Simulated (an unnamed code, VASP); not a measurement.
# Te2W in two plane-wave programs, part 2 of 2

Aim: how closely do two programs agree when they are given the same cell, functional and k mesh? The cell is taken from a series of runs on this material, whose earlier steps may have relaxed, scaled, displaced or heated it; both programs get it as it stands.

VASP 6.6.1 and the unnamed code.

So far: Set-up; VASP: zone-centre phonons, LDA.

## Step 3: unnamed code: zone-centre phonons, LDA

Level of this step: the unnamed code beside VASP: Kohn-Sham DFT, plane waves, LDA (unnamed code).

The unnamed code runs on its PAW soft_1 files.

The same cell, functional (in two slightly different forms), mesh and smearing now go to the unnamed code, which takes its cutoff from its data sets.

input.yaml

```yaml
crystal:
  lattice:
    - [3.516817432, 0.0, 0.0]
    - [-1.758408716, 3.0456532366, 0.0]
    - [0.0, 0.0, 30.424]
  atoms:
    - { symbol: W, position: [0.0, 0.0, 0.328687878] }
    - { symbol: Te, position: [0.3333333333, 0.6666666667, 0.3880086688] }
    - { symbol: Te, position: [0.6666666667, 0.3333333333, 0.2693670872] }
  periodic: [true, true, false]
kpoints:
  mp_grid: { grid: [15, 15, 1] }
hamiltonian:
  xc: lda
  pseudopotentials: { kind: paw, paw: { folder: soft_1 }, xc_functional: pbe }
scf:
  occupations: { method: methfessel_paxton, width: 0.2 }
output:
  eigenvalues: true
phonons:
  method: dfpt
```

Command:

```console
$ dft run input.yaml --threads 4 --pin off --max-ram 16384MiB --backend cpu --events-out ev --progress --plain --runs-dir out
```

Numbers of over 12 decimals in the logs are rounded to 6 here.

Output:

```text
Warning: crystal.symmetry: narrowed to the stabiliser of the run's FFT grids — unitary ops 12 → 6. A phonons.method: dfpt run fills in the rows of the dynamical matrix that it does not solve by its symmetry operations, which is exact only for operations that map its FFT grids onto themselves: filled in by any other, the frequencies could depend on the order in which like atoms are typed, or, by more than the grids' own error, on where the crystal sits among the grids' points. Excluded: 6 operations. The run can therefore solve more perturbations, solve them on more k-points, or both, and cost more. [rest of the remark cut]
Engine: dft, aarch64-unknown-linux-gnu
Pseudopotentials: kind: paw
Pseudopotential: W, paw, valence charge 14, recommended cutoff 420 eV (normal), soft_1/W.paw
Pseudopotential: Te, paw, valence charge 16, recommended cutoff 420 eV (normal), soft_1/Te.paw
Functional definition: SPW92
  exchange = slater_x
  correlation = pw_c
Crystal: 3 atoms, lattice volume = 325.872 Å³
Basis set: ecut = 420 eV, 6335 PW (Γ), exchange–correlation on 48×48×432 points (8 copies of the dense FFT grid, shifted against one another)
Bands: 28, of which v1, the nominal top of the filled ones, is band 23 counted from 1 (22 counted from 0)
Symmetry: 12 space group operations
k-points: 64 of 225 (irreducible under 2 space group operations, time reversal used)
Non-local potential: W, projectors of the file, l = 0: 3, l = 1: 2, l = 2: 2, l = 3: 1
Non-local potential: Te, projectors of the file, l = 0: 2, l = 1: 2, l = 2: 2, l = 3: 1
PAW form: soft (Blöchl's): semilocal exchange-correlation on the pseudo side does not see the compensation charge
PAW frozen core: W, regenerated for the run's functional, and the local potential with it (the file was generated under x = pbe(κ = 0.804, μ = 0.219515), c = pbe(β = 0.066725))
PAW frozen core: Te, regenerated for the run's functional, and the local potential with it (the file was generated under x = pbe(κ = 0.804, μ = 0.219515), c = pbe(β = 0.066725))
PAW one-centre angular grid: W, 590 points (default); XC on 64 Gauss nodes
PAW one-centre angular grid: Te, 590 points (default); XC on 64 Gauss nodes
Initial density: superposition of atomic densities (neutral atoms: chi_scale 0, normalization atom)
Initial wavefunctions: pseudopotential atomic-orbital guess
Functional: x = slater, c = lda
SCF iter   1: F=—  HF=-23785.272701 eV  |F-HF|=—  |Δ(HF+E_count)|=         —  Δρ=1.42e-2  dr2=2.89e0  ethr=3.10e-3  ⟨swp⟩=15.2  Hψ=13874  notcnv=0
preconditioner: auto → LDOS  [metal: Δε(μ)=0.101 eV  Ē_g=7.670 eV  σ=0.200 eV  W_gap=0.41  n_scr=18 (ndim 8)  ℏωp=8.7 eV  f_vac=0.739  D(μ)=0.48/eV (n_scr^D=4)  β→1.0]
SCF iter   2: F=—  HF=-23786.620950 eV  |F-HF|=—  |Δ(HF+E_count)|=    1.35e0  S|Δr|=    0.00e0  Δρ=2.60e-2  dr2=1.50e1  ethr=3.10e-3  ⟨swp⟩=5.1  Hψ=5168  notcnv=0  defer=1  recentre
SCF iter   3: F=—  HF=-23784.822771 eV  |F-HF|=—  |Δ(HF+E_count)|=    1.80e0  S|Δr|=    0.00e0  Δρ=5.46e-3  dr2=3.47e-1  ethr=3.10e-3  ⟨swp⟩=5.3  Hψ=5944  notcnv=0  defer=13
SCF iter   4: F=—  HF=-23784.759790 eV  |F-HF|=—  |Δ(HF+E_count)|=   6.30e-2  S|Δr|=    0.00e0  Δρ=5.87e-4  dr2=1.06e-3  ethr=7.55e-4  ⟨swp⟩=3.1  Hψ=3273  notcnv=0  defer=8
SCF iter   5: F=—  HF=-23784.758950 eV  |F-HF|=—  |Δ(HF+E_count)|=   8.40e-4  S|Δr|=    0.00e0  Δρ=1.90e-4  dr2=1.49e-4  ethr=2.31e-6  ⟨swp⟩=4.3  Hψ=4759  notcnv=0  defer=8
SCF iter   6: F=—  HF=-23784.758943 eV  |F-HF|=—  |Δ(HF+E_count)|=   7.33e-6  S|Δr|=    0.00e0  Δρ=6.65e-5  dr2=1.75e-5  ethr=3.23e-7  ⟨swp⟩=3.7  Hψ=4223  notcnv=0  defer=8
SCF iter   7: F=—  HF=-23784.758938 eV  |F-HF|=—  |Δ(HF+E_count)|=   4.40e-6  S|Δr|=    0.00e0  Δρ=1.96e-5  dr2=7.82e-7  ethr=3.80e-8  ⟨swp⟩=3.3  Hψ=3830  notcnv=0  defer=8
SCF iter   8: F=—  HF=-23784.759023 eV  |F-HF|=—  |Δ(HF+E_count)|=   8.43e-5  S|Δr|=    0.00e0  Δρ=2.91e-6  dr2=1.59e-8  ethr=1.70e-9  ⟨swp⟩=4.2  Hψ=4288  notcnv=0  defer=8
SCF iter   9: F=—  HF=-23784.759023 eV  |F-HF|=—  |Δ(HF+E_count)|=   1.53e-7  S|Δr|=    0.00e0  Δρ=6.09e-7  dr2=1.33e-9  ethr=3.46e-11  ⟨swp⟩=3.8  Hψ=4160  notcnv=0  defer=8
SCF iter  10: F=—  HF=-23784.759023 eV  |F-HF|=—  |Δ(HF+E_count)|=   7.04e-9  S|Δr|=    0.00e0  Δρ=1.32e-7  dr2=1.24e-10  ethr=2.89e-12  ⟨swp⟩=4.0  Hψ=4270  notcnv=0  defer=8
SCF iter  11: F=-23784.759023 eV  HF=-23784.759023 eV  |F-HF|=1.16e-10  |Δ(HF+E_count)|=   2.04e-9  S|Δr|=    0.00e0  Δρ=2.14e-8  dr2=2.14e-12  ethr=1.00e-12  ⟨swp⟩=16.9  Hψ=16573  notcnv=0
SCF 1 converged in 11 iterations: F = -23784.759023 eV  dr2 = 2.14e-12
  greatest PAW one-centre occupation: 0.999 electrons in one spin orbital (limit 2), on the W atom at site 0 (counted from 0), in its partial waves of l = 0
DFPT response loops at Γ: preconditioner auto → none (partly filled bands, converged f_vac=0.744); β = 0.50; Broyden in place of MSR1
SCF converged after 11 iterations
Stability not checked: this state was not tested for a lower state beside it, because cold or Methfessel-Paxton smearing, or corrected tetrahedra, fill the levels in a way that the test cannot read (fill_not_monotonic; see scf.lower_state_search)
Free energy (F): -23784.759023 eV
Harris-Foulkes:  -23784.759023 eV  (|F-HF|=1.16e-10)
Internal energy: -23784.760431 eV  (E = F + TS)
E sigma→0 (E₀):  -23784.759375 eV
Entropy (-TS):   0.001409 eV (0.470 meV/atom)
Fermi energy:    -4.227619 eV
Step filling:    the computed levels leave a gap of 0.0000 eV = 0.0 smearing widths at the electron count; against every level under it full and every level over it empty, smearing changes F+E_penalty+E_count by -0.743 meV and its σ→0 estimate by -1.095 meV
--- Per-component energies (eV) ---
  E_band       = -1418.140649
  E_kinetic    = 771.445167
  E_local      = -106918.247254  (includes V_loc(G=0)·N_el)
  E_nonlocal   = 125.113219
  E_hartree    = 53003.601153
  E_xc         = -509.720621
  E_vxc        = -436.591334  (∫ρ·V_xc dr)
  E_paw        = -17363.931281  (= ΣΔE_a)
  E_vpaw       = -967.062872  (= ΣTr[D̂ρ^β])
  E_aug_tail   = 0.000286  (compensation charges beyond the density's cutoff)
  E_ewald      = 47105.338365
  E_core_change = 1.640534  (= ΣΔE_core)
  E_smearing   = 0.001409  (= −TS)
  E_closure    = -0.000000  (closes the sum)
  Σ components = -23784.759023   (vs F -23784.759023, Δ=0.00e0)
--- Band table (eV; the first three rows and the last of 64) ---
  k-point 0: bands = [... 19 lower, -7.1723, -5.5426, -5.0900, -5.0900, -3.2379, -3.2379, -0.8868, -0.5289, ... 1 higher]
  k-point 1: bands = [... 19 lower, -6.7837, -5.5883, -5.2517, -5.2142, -3.4585, -3.1596, -1.0133 (-1.0133°), -0.7590, ... 1 higher]
  k-point 2: bands = [... 19 lower, -6.6115, -6.0379, -5.4723, -5.4345, -3.7425, -3.0426, -1.7899, -0.8508, ... 1 higher]
  k-point 63: bands = [... 19 lower, -8.0832, -7.8852, -6.9661, -4.5531, -4.1117, -3.0468, -2.7538, -0.8441, ... 1 higher]
  ° read free of the cell's end (the report's vacuum.weakly_bound_levels)
--- Phonons (Γ-DFPT): 6 representative perturbations + reference, on 64 of 225 k-points (Σ response iterations 24) ---
  ASR residual: 1.118e-4 → 0.000e0 eV/Å²; symmetrization residual: 3.244e-5 eV/Å²
  The last average, over the group as it would stand without the narrowing to the FFT grids, took up to 2.727e-6 eV/Å² of the zone centre's force constants
  ASR residual per site (eV/Å²): 1.12e-4 2.15e-5 2.28e-5
  Γ frequencies (cm⁻¹): 0.00 0.00 0.00 119.10 119.10 147.26 147.26 165.03 218.67
  non-analytic LO–TO correction: not included (Born effective charges unavailable; polar crystals: no LO–TO splitting at Γ)
```

Run time: 99 s. Hardware: 4 threads of Arm Neoverse V2, shared host; peak memory 1.9 GiB.

Reading the cycles: dr2 is the Hartree energy of the density residual (eV), the measure of convergence; HF is the Harris–Foulkes estimate of the energy, which meets the free energy F at convergence.

## Step 4: Side by side

Known differences besides the potentials themselves: the unnamed code cuts the interaction across the vacuum, VASP repeats the sheet without a dipole correction; the data sets hold 46 valence electrons in the unnamed code (on its PAW soft_1 files) and 18 in VASP; the cutoff is 420 eV in the unnamed code and 600 eV in VASP; VASP's log shows a relativistic correction to its local exchange, the unnamed code's none. Total energies have different zeros and are not compared.

The two programs side by side:

```csv
quantity,unnamed code,VASP,difference
optical mode 1 to 2 (cm⁻¹),119.1,119.1,-0.03 %
optical mode 3 to 4 (cm⁻¹),147.3,146.2,+0.72 %
optical mode 5 (cm⁻¹),165.0,166.3,-0.79 %
optical mode 6 (cm⁻¹),218.7,218.1,+0.27 %
```

Modes are paired by rising frequency, not by their patterns, so a pair may set unlike modes beside each other; they are those without the splitting of longitudinal modes. Where the cell holds vacuum, a pressure given here is an average over it and none of the material.

## Step 5: Outcome

```
r.m.s. difference of the optical zone-centre modes, each program's sorted by frequency (zone-centre phonons, LDA) : 0.85 cm⁻¹
difference in optical mode 5 (zone-centre phonons, LDA)                                                           : -0.8 %
```

**Reading.** The r.m.s. difference of the optical zone-centre modes, each program's sorted by frequency is 0.85 cm⁻¹ (zone-centre phonons, LDA). The data sets hold unlike numbers of valence electrons (46 in the unnamed code and 18 in VASP), so part of the differences may come from the potentials. Among the rows given in per cent, the largest difference of the zone-centre phonons, LDA pair is in optical mode 5, -0.8 %. Such differences can come from data sets, numerical settings and the points named under the comparisons, not from the functional's error against experiment.

[Lines on the potential files, build, host, timing and source positions are cut from VASP's logs without a mark.]

[Logs are printed without paths, hosts, clocks, repeated set-up lines and the standing remarks that a program may print on its own settings, such as how far it seeks lower states.]

[Hosts, paths, dates, database ids (printed as entryN), source tags and the programs' standing remarks are cut or masked in the printed files.]

[VASP runs that did not converge can be left out without a line of their own.]
